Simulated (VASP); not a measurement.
All values below come from AM05 GGA, VASP's PBE PAW potentials (set 64) (plane waves; VASP).

Input for VASP

### KPOINTS
```
Regular mesh
0
G
 8 8 8
```

### INCAR
```
SYSTEM = EuS
PREC = Accurate
ENCUT = 520
EDIFF = 1E-7
NELM = 100
ALGO = Normal
LREAL = .FALSE.
LASPH = .TRUE.
ISMEAR = 0
SIGMA = 0.05
GGA = AM
LMAXMIX = 6
LWAVE = .FALSE.
LCHARG = .FALSE.
ISIF = 2
```

**POSCAR**
```
EuS
1
    0.0000000000     2.8691417374     2.8691417374
    2.8691417374     0.0000000000     2.8691417374
    2.8691417374     2.8691417374     0.0000000000
Eu S
1 1
Direct
  0.0000000000   0.0000000000   0.0000000000
  0.5000000000   0.5000000000   0.5000000000
```

POTCAR, in this order: Eu_2 S (PBE.64 set). Program: vasp_std.

Output of the run:

File OSZICAR:
```
       N       E                     dE             d eps       ncg     rms          rms(c)
DAV:   1     0.754372847222E+02    0.75437E+02   -0.59301E+03   646   0.113E+03
DAV:   2    -0.406122898854E+01   -0.79499E+02   -0.75690E+02   913   0.309E+02
DAV:   3    -0.108555433434E+02   -0.67943E+01   -0.65801E+01  1036   0.673E+01
DAV:   4    -0.109831748366E+02   -0.12763E+00   -0.12739E+00  1060   0.808E+00
DAV:   5    -0.109846826347E+02   -0.15078E-02   -0.15070E-02   991   0.803E-01    0.164E+01
DAV:   6    -0.107719795942E+02    0.21270E+00   -0.65066E-01  1036   0.509E+00    0.110E+01
DAV:   7    -0.107931227578E+02   -0.21143E-01   -0.16065E-01  1121   0.288E+00    0.228E+00
DAV:   8    -0.107920640634E+02    0.10587E-02   -0.26826E-02  1033   0.114E+00    0.983E-02
DAV:   9    -0.107924613833E+02   -0.39732E-03   -0.72286E-04   811   0.240E-01    0.963E-02
DAV:  10    -0.107927938893E+02   -0.33251E-03   -0.42394E-04   802   0.162E-01    0.455E-02
DAV:  11    -0.107927986164E+02   -0.47271E-05   -0.28546E-05  1057   0.451E-02    0.148E-02
DAV:  12    -0.107927995767E+02   -0.96031E-06   -0.29746E-06   805   0.131E-02    0.937E-03
DAV:  13    -0.107927996030E+02   -0.26265E-07   -0.41908E-07  1022   0.606E-03
   1 F= -.10792800E+02 E0= -.10792800E+02  d E =-.241187E-11
```

File OUTCAR:
```
------------------------ aborting loop because EDIFF is reached ----------------------------------------
  FORCE on cell =-STRESS in cart. coord.  units (eV):
  Direction    XX          YY          ZZ          XY          YZ          ZX
  --------------------------------------------------------------------------------------
  Total        0.5907020      0.5907020      0.5907020      0.0000000     -0.0000000      0.0000000
  in kB       20.0351705     20.0351705     20.0351705      0.0000000     -0.0000000      0.0000000
  external PRESSURE =      20.0351705 kB  Pullay stress =       0.0000000 kB
  volume of cell :       47.24
      direct lattice vectors                 reciprocal lattice vectors
     0.000000000  2.869141737  2.869141737    -0.174268142  0.174268142  0.174268142
     2.869141737  0.000000000  2.869141737     0.174268142 -0.174268142  0.174268142
     2.869141737  2.869141737  0.000000000     0.174268142  0.174268142 -0.174268142
  FREE ENERGIE OF THE ION-ELECTRON SYSTEM (eV)
  ---------------------------------------------------
  free  energy   TOTEN  =       -10.7927996030 eV

  energy  without entropy=      -10.7927996030  energy(sigma->0) =      -10.79279960
```
(Selected blocks of OUTCAR.)

OUTCAR:
```
 val. band max:        2.3518859590   @ k =   0.0000   0.0000   0.0000

 cond. band min:       4.0759486861   @ k =   0.5000   0.5000   0.0000


 Fermi energy:         2.5642699383

 k-point     1 :       0.0000    0.0000    0.0000
  band No.  band energies     occupation
      1     -13.4901      2.00000
      2     -13.4901      2.00000
      3     -13.4901      2.00000
      4      -8.8947      2.00000
      5       2.3519      2.00000
      6       2.3519      2.00000
      7       2.3519      2.00000
      8       6.3058      0.00000
      9       6.3058      0.00000
     10       6.3058      0.00000
     11       6.6342      0.00000

 k-point     2 :       0.1250    0.0000    0.0000
  band No.  band energies     occupation
      1     -13.6123      2.00000
      2     -13.4961      2.00000
      3     -13.4961      2.00000
      4      -8.6919      2.00000
      5       1.6816      2.00000
      6       2.0291      2.00000
      7       2.0291      2.00000
      8       6.3481      0.00000
      9       6.6111      0.00000
     10       6.6111      0.00000
     11       7.4239      0.00000

 k-point     3 :       0.2500    0.0000    0.0000
  band No.  band energies     occupation
      1     -13.8770      2.00000
      2     -13.5104      2.00000
      3     -13.5104      2.00000
      4      -8.2170      2.00000
      5       0.5061      2.00000
      6       1.4293      2.00000
      7       1.4293      2.00000
      8       6.5970      0.00000
      9       7.4429      0.00000
     10       7.4429      0.00000
     11       8.9567      0.00000

 k-point     4 :       0.3750    0.0000    0.0000
  band No.  band energies     occupation
      1     -14.1099      2.00000
      2     -13.5246      2.00000
      3     -13.5246      2.00000
      4      -7.7446      2.00000
      5      -0.4243      2.00000
      6       0.9666      2.00000
      7       0.9666      2.00000
      8       7.3012      0.00000
      9       8.6701      0.00000
...
```

The 4f electrons are frozen in the core of the lanthanide potential, so 4f levels, which can set the real gap, and their magnetism are missing.

The compound is EuS in the rock salt structure. This cell is one point of a volume scan, at 0.97 of the reference volume.
